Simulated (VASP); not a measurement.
Method: PBE GGA, VASP's PBE PAW potentials (set 64) (plane waves; VASP).

VASP ran on this input.

### INCAR
```
SYSTEM=NaI(100) slab
PREC=Normal; ENCUT=400; LREAL=.False.
LASPH=.True.
EDIFF=1E-5; NELM=100; NELMIN=4
ALGO=Normal; LMAXMIX=4
ISMEAR=0; SIGMA=0.05
GGA=PE
IBRION=2; NSW=50; ISIF=2
EDIFFG=-0.03
LWAVE=.True.; LCHARG=.False.
DIPOL=0.5 0.5 0.5
LDIPOL=.True.; IDIPOL=3
```

File POSCAR:
```
NaI(100) slab
1
    4.6131967586     0.0000000000     0.0000000000
    0.0000000000     4.6131967586    -0.0000000000
   -0.0000000000    -0.0000000000    34.6974338173
Na I
6 6
Direct
  0.0000000000   0.5000000000   0.2649670000
  0.5000000000   0.0000000000   0.3589800000
  0.0000000000   0.5000000000   0.4529930000
  0.5000000000   0.0000000000   0.5470070000
  0.0000000000   0.5000000000   0.6410200000
  0.5000000000   0.0000000000   0.7350330000
  0.0000000000   0.5000000000   0.3589800000
  0.5000000000   0.0000000000   0.2649670000
  0.0000000000   0.5000000000   0.5470070000
  0.5000000000   0.0000000000   0.4529930000
  0.0000000000   0.5000000000   0.7350330000
  0.5000000000   0.0000000000   0.6410200000
```

### KPOINTS
```
Automatic
0
Gamma
 5 5 1
0 0 0
```

POTCAR, in this order: Na_pv I (PBE.64 set). Program: vasp_std.

Output

File OSZICAR:
```
...
DAV:   9    -0.320540863387E+02   -0.40500E-02   -0.14532E-02   676   0.473E-01    0.285E-01
DAV:  10    -0.320541359256E+02   -0.49587E-04   -0.33836E-04   688   0.834E-02    0.265E-01
DAV:  11    -0.320542244319E+02   -0.88506E-04   -0.10184E-03   628   0.107E-01    0.117E-01
DAV:  12    -0.320541592604E+02    0.65172E-04   -0.15240E-03   660   0.142E-01    0.107E-01
DAV:  13    -0.320547446747E+02   -0.58541E-03   -0.33236E-04   664   0.771E-02    0.564E-02
DAV:  14    -0.320553653813E+02   -0.62071E-03   -0.21250E-04   564   0.536E-02    0.747E-02
DAV:  15    -0.320553666248E+02   -0.12434E-05   -0.22418E-05   516   0.185E-02
   1 F= -.32055367E+02 E0= -.32055367E+02  d E =-.320554E+02
       N       E                     dE             d eps       ncg     rms          rms(c)
DAV:   1    -0.320584893863E+02   -0.31240E-02   -0.49679E-01   620   0.198E+00    0.145E-01
DAV:   2    -0.320595037484E+02   -0.10144E-02   -0.98679E-03   666   0.350E-01    0.666E-02
DAV:   3    -0.320595822831E+02   -0.78535E-04   -0.32462E-04   676   0.773E-02    0.420E-02
DAV:   4    -0.320596838073E+02   -0.10152E-03   -0.44860E-05   524   0.373E-02    0.161E-02
DAV:   5    -0.320597801855E+02   -0.96378E-04   -0.46360E-05   620   0.231E-02    0.147E-02
DAV:   6    -0.320597772458E+02    0.29398E-05   -0.88809E-06   422   0.104E-02
   2 F= -.32059777E+02 E0= -.32059777E+02  d E =-.441062E-02
       N       E                     dE             d eps       ncg     rms          rms(c)
DAV:   1    -0.320609835643E+02   -0.12034E-02   -0.44788E+00   616   0.598E+00    0.262E-01
DAV:   2    -0.320697415309E+02   -0.87580E-02   -0.93237E-02   664   0.105E+00    0.116E-01
DAV:   3    -0.320698028491E+02   -0.61318E-04   -0.28786E-03   668   0.214E-01    0.102E-01
DAV:   4    -0.320697059098E+02    0.96939E-04   -0.26590E-04   630   0.793E-02    0.671E-02
DAV:   5    -0.320696384011E+02    0.67509E-04   -0.11449E-04   606   0.645E-02    0.286E-02
DAV:   6    -0.320696264607E+02    0.11940E-04   -0.16018E-04   524   0.576E-02    0.110E-02
DAV:   7    -0.320696562077E+02   -0.29747E-04   -0.12633E-04   562   0.324E-02    0.334E-02
DAV:   8    -0.320696780912E+02   -0.21884E-04   -0.50578E-06   412   0.121E-02    0.305E-02
DAV:   9    -0.320697023170E+02   -0.24226E-04   -0.44217E-06   424   0.982E-03    0.241E-02
DAV:  10    -0.320697295367E+02   -0.27220E-04   -0.36417E-06   414   0.546E-03    0.185E-02
DAV:  11    -0.320697541628E+02   -0.24626E-04   -0.23585E-06   424   0.471E-03    0.125E-02
DAV:  12    -0.320697639475E+02   -0.97846E-05   -0.78906E-07   438   0.362E-03
   3 F= -.32069764E+02 E0= -.32069764E+02  d E =-.143973E-01
       N       E                     dE             d eps       ncg     rms          rms(c)
DAV:   1    -0.320403511930E+02    0.29403E-01   -0.18047E+01   608   0.122E+01    0.532E-01
DAV:   2    -0.320803489402E+02   -0.39998E-01   -0.42315E-01   666   0.214E+00    0.238E-01
DAV:   3    -0.320807294981E+02   -0.38056E-03   -0.13576E-02   718   0.454E-01    0.208E-01
DAV:   4    -0.320802756292E+02    0.45387E-03   -0.12296E-03   632   0.164E-01    0.135E-01
DAV:   5    -0.320799884877E+02    0.28714E-03   -0.43396E-04   740   0.112E-01    0.650E-02
DAV:   6    -0.320799149194E+02    0.73568E-04   -0.42973E-04   622   0.991E-02    0.188E-02
DAV:   7    -0.320800208682E+02   -0.10595E-03   -0.41496E-04   546   0.556E-02    0.626E-02
DAV:   8    -0.320800515157E+02   -0.30648E-04   -0.17473E-05   484   0.201E-02    0.607E-02
DAV:   9    -0.320801116826E+02   -0.60167E-04   -0.22352E-05   482   0.159E-02    0.377E-02
DAV:  10    -0.320801594243E+02   -0.47742E-04   -0.81987E-06   444   0.100E-02    0.220E-02
DAV:  11    -0.320802047192E+02   -0.45295E-04   -0.87617E-06   480   0.808E-03    0.726E-03
DAV:  12    -0.320802342028E+02   -0.29484E-04   -0.26981E-06   428   0.663E-03    0.746E-03
DAV:  13    -0.320802538341E+02   -0.19631E-04   -0.23690E-06   432   0.524E-03    0.107E-02
DAV:  14    -0.320802742014E+02   -0.20367E-04   -0.19501E-06   414   0.398E-03    0.972E-03
DAV:  15    -0.320802783447E+02   -0.41434E-05   -0.42330E-07   434   0.242E-03
   4 F= -.32080278E+02 E0= -.32080278E+02  d E =-.249117E-01
       N       E                     dE             d eps       ncg     rms          rms(c)
DAV:   1    -0.320753777512E+02    0.48965E-02   -0.30675E+00   608   0.488E+00    0.216E-01
DAV:   2    -0.320812565642E+02   -0.58788E-02   -0.62497E-02   664   0.833E-01    0.970E-02
DAV:   3    -0.320812803655E+02   -0.23801E-04   -0.19231E-03   662   0.169E-01    0.850E-02
DAV:   4    -0.320811851395E+02    0.95226E-04   -0.17522E-04   626   0.619E-02    0.549E-02
DAV:   5    -0.320811078708E+02    0.77269E-04   -0.10767E-04   616   0.556E-02    0.188E-02
DAV:   6    -0.320811052713E+02    0.25995E-05   -0.12186E-04   594   0.346E-02    0.116E-02
DAV:   7    -0.320811203027E+02   -0.15031E-04   -0.39509E-05   518   0.194E-02    0.231E-02
DAV:   8    -0.320811209007E+02   -0.59795E-06   -0.10632E-06   372   0.477E-03
   5 F= -.32081121E+02 E0= -.32081121E+02  d E =-.257543E-01
       N       E                     dE             d eps       ncg     rms          rms(c)
DAV:   1    -0.320809493389E+02    0.17096E-03   -0.16608E+00   618   0.429E+00    0.142E-01
DAV:   2    -0.320837592739E+02   -0.28099E-02   -0.29554E-02   674   0.720E-01    0.686E-02
DAV:   3    -0.320837930611E+02   -0.33787E-04   -0.89392E-04   744   0.144E-01    0.564E-02
DAV:   4    -0.320837716415E+02    0.21420E-04   -0.46923E-05   608   0.407E-02    0.348E-02
DAV:   5    -0.320837631429E+02    0.84986E-05   -0.47302E-05   532   0.503E-02
   6 F= -.32083763E+02 E0= -.32083763E+02  d E =-.264224E-02
       N       E                     dE             d eps       ncg     rms          rms(c)
DAV:   1    -0.320599334209E+02    0.23838E-01   -0.14314E+01   610   0.129E+01    0.420E-01
DAV:   2    -0.320860942940E+02   -0.26161E-01   -0.27594E-01   674   0.218E+00    0.185E-01
DAV:   3    -0.320864603072E+02   -0.36601E-03   -0.86069E-03   694   0.457E-01    0.163E-01
DAV:   4    -0.320862669106E+02    0.19340E-03   -0.60160E-04   734   0.133E-01    0.104E-01
DAV:   5    -0.320861264379E+02    0.14047E-03   -0.15438E-04   702   0.910E-02    0.574E-02
DAV:   6    -0.320860398105E+02    0.86627E-04   -0.27992E-04   668   0.117E-01    0.249E-02
DAV:   7    -0.320860842761E+02   -0.44466E-04   -0.38739E-04   562   0.502E-02    0.358E-02
DAV:   8    -0.320861011977E+02   -0.16922E-04   -0.12050E-05   484   0.229E-02    0.339E-02
DAV:   9    -0.320861253082E+02   -0.24110E-04   -0.71115E-06   452   0.180E-02    0.286E-02
DAV:  10    -0.320861565250E+02   -0.31217E-04   -0.96092E-06   472   0.107E-02    0.203E-02
DAV:  11    -0.320861684760E+02   -0.11951E-04   -0.16370E-06   440   0.588E-03    0.178E-02
DAV:  12    -0.320861754747E+02   -0.69988E-05   -0.68068E-07   430   0.311E-03
   7 F= -.32086175E+02 E0= -.32086175E+02  d E =-.505457E-02
       N       E                     dE             d eps       ncg     rms          rms(c)
DAV:   1    -0.320852916746E+02    0.87680E-03   -0.63549E-01   614   0.263E+00    0.848E-02
DAV:   2    -0.320863832524E+02   -0.10916E-02   -0.11455E-02   700   0.441E-01    0.438E-02
DAV:   3    -0.320864021777E+02   -0.18925E-04   -0.36253E-04   786   0.898E-02    0.357E-02
DAV:   4    -0.320863932698E+02    0.89078E-05   -0.11894E-05   464   0.212E-02
   8 F= -.32086393E+02 E0= -.32086393E+02  d E =-.527237E-02
       N       E                     dE             d eps       ncg     rms          rms(c)
DAV:   1    -0.320854399575E+02    0.96222E-03   -0.13119E+00   608   0.416E+00    0.104E-01
DAV:   2    -0.320874950145E+02   -0.20551E-02   -0.21206E-02   650   0.659E-01    0.380E-02
DAV:   3    -0.320875441705E+02   -0.49156E-04   -0.63474E-04   766   0.126E-01    0.334E-02
DAV:   4    -0.320875364652E+02    0.77054E-05   -0.17292E-05   466   0.241E-02
   9 F= -.32087536E+02 E0= -.32087536E+02  d E =-.114320E-02
```

File OUTCAR:
```
------------------------ aborting loop because EDIFF is reached ----------------------------------------
  FORCE on cell =-STRESS in cart. coord.  units (eV):
  Direction    XX          YY          ZZ          XY          YZ          ZX
  --------------------------------------------------------------------------------------
  Total       -1.0161428     -1.0161428     -0.2995785      0.0000000      0.0000000      0.0000000
  in kB       -2.2047737     -2.2047737     -0.6500098      0.0000000      0.0000000      0.0000000
  external PRESSURE =      -1.6865191 kB  Pullay stress =       0.0000000 kB
  volume of cell :      738.42
      direct lattice vectors                 reciprocal lattice vectors
     4.613196759  0.000000000  0.000000000     0.216769423  0.000000000  0.000000000
     0.000000000  4.613196759  0.000000000     0.000000000  0.216769423  0.000000000
     0.000000000  0.000000000 34.697433817     0.000000000  0.000000000  0.028820575
  FREE ENERGIE OF THE ION-ELECTRON SYSTEM (eV)
  ---------------------------------------------------
  free  energy   TOTEN  =       -32.0875364652 eV

  energy  without entropy=      -32.0875364652  energy(sigma->0) =      -32.08753647

 reached required accuracy - stopping structural energy minimisation
```
(Selected blocks of OUTCAR.)

**CONTCAR**
```
NaI(100) slab
   1.00000000000000
     4.6131967586000000    0.0000000000000000    0.0000000000000000
     0.0000000000000000    4.6131967586000000    0.0000000000000000
     0.0000000000000000    0.0000000000000000   34.6974338173000021
  Na              I
     6     6
Direct
     0.0000000000000000    0.5000000000000000    0.2683615403136608
     0.5000000000000000    0.0000000000000000    0.3573541448360088
     0.0000000000000000    0.5000000000000000    0.4532645074061227
     0.5000000000000000    0.0000000000000000    0.5467354925938772
     1.0000000000000000    0.5000000000000000    0.6426458551639913
     0.5000000000000000    0.0000000000000000    0.7316384596863393
     0.0000000000000000    0.5000000000000000    0.3597606407027194
     0.5000000000000000    0.0000000000000000    0.2623586166551024
     0.0000000000000000    0.5000000000000000    0.5472037109635580
     0.5000000000000000    0.0000000000000000    0.4527962890364422
     0.0000000000000000    0.5000000000000000    0.7376413833448976
     0.5000000000000000    0.0000000000000000    0.6402393592972806
```

The cell is a thin slab with vacuum, built from NaI (rock salt): (100) face.
